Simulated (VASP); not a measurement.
# Si (a cell with a defect) in VASP: single point with PBE

Aim: the single point of Si (a cell with a defect) with PBE.

All numbers are computed with VASP 6.6.1; they aren't measurements. Logs are shortened: lines on timing, memory, paths and dates and some standing lists are left out, and cuts for length are marked.

## (1) The cell of the first run

The cell holds a defect, 17 atoms: a = 7.679 Å, b = 7.679 Å, c = 7.679 Å, α = 60.00°, β = 60.00°, γ = 60.00°.

## (2) Single point, PBE

INCAR

```
ALGO = Normal
EDIFF = 1E-7
ENCUT = 520
GGA = PE
ISIF = 2
ISMEAR = 0
LASPH = T
LCHARG = T
LELF = T
LREAL = Auto
LVHAR = T
LWAVE = F
NBANDS = 48
NELM = 60
PREC = Accurate
SIGMA = 0.02
```

KPOINTS

```
k-points
0
Gamma
  2 2 2
```

POSCAR

```
Si
1.0
    0.0000000000      5.4300000000      5.4300000000
    5.4300000000      0.0000000000      5.4300000000
    5.4300000000      5.4300000000      0.0000000000
Si
17
Direct
   -0.0495539595      0.0160198895      0.0161145488
    0.1204248619      0.1155953959      0.1128058932
    0.0071591160     -0.0230815838      0.5064460405
    0.1189485267      0.1185288214      0.6491853591
    0.0060453039      0.5074160221     -0.0253116022
    0.1178470534      0.6485166667      0.1179947514
    0.0045208103      0.5104132597      0.5117659300
    0.1752391344      0.6095689687      0.6079389503
    0.4923207182     -0.0006945672     -0.0016061694
    0.5747362799      0.1428101289      0.1415338858
    0.4910628913     -0.0006789134      0.5108468692
    0.6348707182      0.1133219153      0.6257344383
    0.4900997238      0.5122980663     -0.0013573665
    0.6339084715      0.6266117864      0.1132079190
    0.5510876611      0.4827471455      0.4824497238
    0.6326227440      0.6266371087      0.6259993554
    1.0614294659      0.3133064457      0.3125066298
```

Potentials or basis: VASP PAW PBE potentials, release 64 (Si).

The run is started by

```sh
$ cat potpaw_PBE.64/Si/POTCAR > POTCAR
$ mpirun -np 1 vasp_std > vasp.out
```

OUTCAR:

```text
EDIFF = 1E-7
   ENCUT = 520
   GGA = PE
   ISIF = 2
   ISMEAR = 0
   LASPH = T
   LREAL = Auto
   NELM = 60
   PREC = Accurate

 ion  position               nearest neighbor table
   1  0.950  0.016  0.016-   2 2.32   4 2.32   6 2.32  10 2.36
   2  0.120  0.116  0.113-   1 2.32   9 2.33  17 2.41   5 2.46   3 2.47
   3  0.007  0.977  0.506-   8 2.32  12 2.34  17 2.38   2 2.47   4 2.49
   4  0.119  0.119  0.649-   1 2.32  11 2.34  17 2.39   7 2.46   3 2.49
   5  0.006  0.507  0.975-   8 2.32  14 2.34  17 2.39   2 2.46   6 2.49
   6  0.118  0.649  0.118-   1 2.32  13 2.34  17 2.38   7 2.47   5 2.49
   7  0.005  0.510  0.512-   8 2.32  16 2.33  17 2.41   4 2.46   6 2.47
   8  0.175  0.610  0.608-   7 2.32   5 2.32   3 2.32  15 2.36
   9  0.492  0.999  0.998-  10 2.33   2 2.33  14 2.34  12 2.34
  10  0.575  0.143  0.142-   9 2.33  11 2.33  13 2.33   1 2.36
  11  0.491  0.999  0.511-  10 2.33   4 2.34  16 2.34  12 2.34
  12  0.635  0.113  0.626-  15 2.33   3 2.34   9 2.34  11 2.34
  13  0.490  0.512  0.999-  10 2.33   6 2.34  16 2.34  14 2.34
  14  0.634  0.627  0.113-  15 2.33   5 2.34   9 2.34  13 2.34
  15  0.551  0.483  0.482-  16 2.33  14 2.33  12 2.33   8 2.36
  16  0.633  0.627  0.626-  15 2.33   7 2.33  11 2.34  13 2.34
  17  0.061  0.313  0.313-   6 2.38   3 2.38   4 2.39   5 2.39   2 2.41   7 2.41

  LATTYP: Found a face centered cubic cell.
 ALAT       =    10.8600000000

  Lattice vectors:

 A1 = (   0.0000000000,   5.4300000000,   5.4300000000)
 A2 = (   5.4300000000,   0.0000000000,   5.4300000000)
 A3 = (   5.4300000000,   5.4300000000,   0.0000000000)

Analysis of symmetry for initial positions (statically):
=====================================================================
 Subroutine PRICEL returns:
 Original cell was already a primitive cell.

 Routine SETGRP: Setting up the symmetry group for a
 face centered cubic supercell.

 Subroutine GETGRP returns: Found  1 space group operations
 (whereof  1 operations were pure point group operations)
 out of a pool of 48 trial point group operations.

The static configuration has the point symmetry C_1 .

Analysis of symmetry for dynamics (positions and initial velocities):
=====================================================================
 Subroutine PRICEL returns:
 Original cell was already a primitive cell.

 Routine SETGRP: Setting up the symmetry group for a
 face centered cubic supercell.
[... 121 lines left out ...]
   NSW    =      0    number of steps for IOM
   IBRION =     -1    ionic relax: 0-MD 1-quasi-New 2-CG
   NFREE  =      0    steps in history (QN), initial steepest desc. (CG)
   ISIF   =      2    stress and relaxation
   ISYM   =      2    0-nonsym 1-usesym 2-fastsym
   POTIM  = 0.5000    time-step for ionic-motion
   TEBEG  =    0.0;   TEEND  =   0.0 temperature during run
   PSTRESS=    0.0 pullay stress
   NELECT =      68.0000    total number of electrons
   NUPDOWN=      -1.0000    fix difference up-down
   EMIN   =  10.00;   EMAX   =-10.00  energy-range for DOS
   EFERMI =   0.00;   METHOD = LEGACY
   ISMEAR =     0;   SIGMA  =   0.02  broadening in eV -4-tet -1-fermi 0-gaus
   EFERMI_NEDOS =   21; number of points for ismear=-14 and -15
   IALGO  =     38    algorithm
   IMIX   =      4    mixing-type and parameters
     AMIX     =   0.40;   BMIX     =  1.00
     AMIX_MAG =   1.60;   BMIX_MAG =  1.00
  volume/ion in A,a.u.               =      18.84       127.11
  Fermi-wavevector in a.u.,A,eV,Ry     =   0.976715  1.845724 12.979587  0.953973
  Thomas-Fermi vector in A             =   2.107356
   LORBIT       =      0    0 simple, 1 ext, 2 COOP (PROOUT), +10 PAW based schemes
   GGA     = PE    functional components
   LHFCALC =     F    Hartree Fock is set to
   AEXX    =    0.0000 exact exchange contribution
   IVDW    =     0    specifies the selected vdW correction
   LEPSILON=     F    determine dielectric tensor
   LRPA    =     F    only Hartree local field effects (RPA)
 non-spin polarized calculation
 Gauss-broadening in eV      SIGMA  =   0.02
  energy-cutoff  :      520.00
  volume of cell :      320.21
 maximum number of plane-waves:      8646
 NGX is ok and might be reduce to    60
   NGX = 29   NGY = 29   NGZ = 29

 number of electron      68.0000001 magnetization

 Free energy of the ion-electron system (eV)
  ---------------------------------------------------
  ext. energy  EPLUGINS =         0.00000000
  ---------------------------------------------------
  free energy    TOTEN  =       -87.67775631 eV

  energy without entropy =      -87.67698211  energy(sigma->0) =      -87.67736921

 E-fermi :   6.7319     XC(G=0):  -9.6905

 val. band max:        6.7091254524   @ k =   0.0000   0.0000   0.0000
 cond. band min:       6.7546949833   @ k =   0.5000   0.0000   0.0000
 fundamental gap:      0.0455695309
 Fermi energy:         6.7318916059

 k-point     1 :       0.0000    0.0000    0.0000
  band No.  band energies     occupation
      1      -6.2212      2.00000
      2      -3.9040      2.00000
      3      -3.6383      2.00000
      4      -3.6150      2.00000
      5      -3.4135      2.00000
      6      -2.5483      2.00000
[... 381 lines left out ...]
     45      10.4134      0.00000
     46      10.4604      0.00000
 [bands above 46 left out]

------------------------ aborting loop because EDIFF is reached ----------------------------------------

  FORCE on cell =-STRESS in cart. coord.  units (eV):
  Direction    XX          YY          ZZ          XY          YZ          ZX
  --------------------------------------------------------------------------------------
  -------------------------------------------------------------------------------------
  Total        9.7661157      9.7135726      9.6891848      1.0513774     -0.8076852      0.9437201
  in kB       48.8655696     48.6026656     48.4806390      5.2606542     -4.0413199      4.7219817
  external PRESSURE =      48.6496247 kB  Pullay stress =       0.0000000 kB

 VOLUME and BASIS-vectors are now :
 -----------------------------------------------------------------------------
  energy-cutoff  :      520.00
  volume of cell :      320.21
      direct lattice vectors                 reciprocal lattice vectors
     0.000000000  5.430000000  5.430000000    -0.092081031  0.092081031  0.092081031
     5.430000000  0.000000000  5.430000000     0.092081031 -0.092081031  0.092081031
     5.430000000  5.430000000  0.000000000     0.092081031  0.092081031 -0.092081031

 POSITION                                       TOTAL-FORCE (eV/Angst)
 -----------------------------------------------------------------------------------
      0.17449      5.24842      5.24791        -0.001211      0.001930      0.002750
      1.24022      1.26644      1.28159        -0.000822      0.012915      0.009518
      8.05467      2.78888      5.34354         0.011422     -0.002047     -0.013742
      4.16869      4.17097      1.28950        -0.014665      0.009082      0.001739
      8.04783      5.32538      2.78810         0.015850     -0.008196     -0.002125
      4.16216      1.28062      4.16136        -0.010738      0.002067      0.013288
[... 9 lines left out ...]
      6.80182      6.83432      6.83778         0.017929     -0.007999     -0.005208
      3.39816      2.03047      2.03482         0.001641     -0.002481     -0.000170
 -----------------------------------------------------------------------------------
    total drift:                               -0.005075      0.005705     -0.007278

  FREE ENERGIE OF THE ION-ELECTRON SYSTEM (eV)
  ---------------------------------------------------
  free  energy   TOTEN  =       -87.6777563060 eV

  energy  without entropy=      -87.6769821129  energy(sigma->0) =      -87.67736921
```

OSZICAR:

```text
N       E                     dE             d eps       ncg     rms          rms(c)
DAV:   1     0.163572944484E+03    0.16357E+03   -0.26071E+04   768   0.117E+03
DAV:   2    -0.745651041481E+02   -0.23814E+03   -0.22532E+03   936   0.171E+02
DAV:   3    -0.890125013386E+02   -0.14447E+02   -0.14122E+02  1016   0.371E+01
DAV:   4    -0.893233675492E+02   -0.31087E+00   -0.30987E+00   944   0.662E+00
DAV:   5    -0.893311775035E+02   -0.78100E-02   -0.78051E-02   960   0.100E+00    0.146E+01
DAV:   6    -0.881220414764E+02    0.12091E+01   -0.11940E+00   904   0.337E+00    0.886E+00
DAV:   7    -0.876695819970E+02    0.45246E+00   -0.10484E+00   896   0.306E+00    0.178E+00
DAV:   8    -0.876758072545E+02   -0.62253E-02   -0.78270E-02   976   0.941E-01    0.444E-01
DAV:   9    -0.876764272035E+02   -0.61995E-03   -0.87177E-03   888   0.299E-01    0.221E-01
DAV:  10    -0.876775176478E+02   -0.10904E-02   -0.17934E-03   928   0.150E-01    0.113E-01
DAV:  11    -0.876777200210E+02   -0.20237E-03   -0.30315E-04   888   0.646E-02    0.253E-02
DAV:  12    -0.876777530149E+02   -0.32994E-04   -0.51708E-05   896   0.267E-02    0.116E-02
DAV:  13    -0.876777558665E+02   -0.28515E-05   -0.43978E-06   984   0.724E-03    0.510E-03
DAV:  14    -0.876777561494E+02   -0.28293E-06   -0.68416E-07   896   0.302E-03    0.159E-03
DAV:  15    -0.876777563597E+02   -0.21029E-06   -0.12574E-07   648   0.134E-03    0.324E-04
DAV:  16    -0.876777563060E+02    0.53687E-07   -0.24171E-08   576   0.588E-04
   1 F= -.87677756E+02 E0= -.87677369E+02  d E =-.774193E-03
```

stdout:

```text
POSCAR found type information on POSCAR Si
 POSCAR found :  1 types and      17 ions
 scaLAPACK will be used
 LDA part: xc-table for (Slater+PW92), standard interpolation
 POSCAR, INCAR and KPOINTS ok, starting setup
 FFT: planning ... GRIDC
 FFT: planning ... GRID_SOFT
 FFT: planning ... GRID
 WAVECAR not read
 entering main loop
```

Wall time 2.1 min (1 thread of Intel Xeon Platinum 8559C (Emerald Rapids), shared host); peak memory 0.45 GiB.

What came out:

| Item | Value |
| --- | --- |
| Free energy | -87.6778 eV |
| Pressure | 4.9 GPa |
| Largest force | 0.032 eV/Å |
| Band gap on the k mesh | zero (band 34 reaches 6.75 eV, above the bottom of band 35 at 6.71 eV) |

Forces on the atoms (eV/Å):
```
Si  -0.001  0.002  0.003
Si  -0.001  0.013  0.010
Si   0.011 -0.002 -0.014
Si  -0.015  0.009  0.002
Si   0.016 -0.008 -0.002
Si  -0.011  0.002  0.013
Si   0.001 -0.013 -0.008
Si   0.002 -0.003 -0.006
Si  -0.017  0.006  0.005
Si   0.017 -0.016 -0.018
Si  -0.009  0.014  0.008
Si   0.009 -0.009 -0.008
Si  -0.009  0.010  0.010
Si   0.009 -0.012 -0.006
Si  -0.020  0.018  0.015
Si   0.018 -0.008 -0.005
Si   0.002 -0.002  0.000
```

Levels at points of the mesh, in eV from the Fermi level:
```
           k point  band 32  band 33  band 34  band 35  band 36  band 37
(0.00, 0.00, 0.00)    -0.66    -0.65    -0.48    -0.02     0.05     0.29
(0.50, 0.00, 0.00)    -1.25    -1.24     0.02     0.44     0.52     1.22
(0.00, 0.50, 0.00)    -1.34    -0.83    -0.31     0.31     0.66     1.00
(0.00, 0.00, 0.50)    -1.34    -0.83    -0.30     0.31     0.67     0.98
(0.50, 0.50, 0.50)    -1.32    -0.83    -0.28     0.30     0.67     0.97
(0.50, 0.50, 0.00)    -1.70    -0.41    -0.24     0.56     1.44     1.53
(0.00, 0.50, 0.50)    -1.68    -0.36    -0.25     0.56     1.44     1.54
(0.50, 0.00, 0.50)    -1.70    -0.38    -0.25     0.56     1.44     1.53
```

Caveat: the k points lie up to 0.50 Å⁻¹ apart.
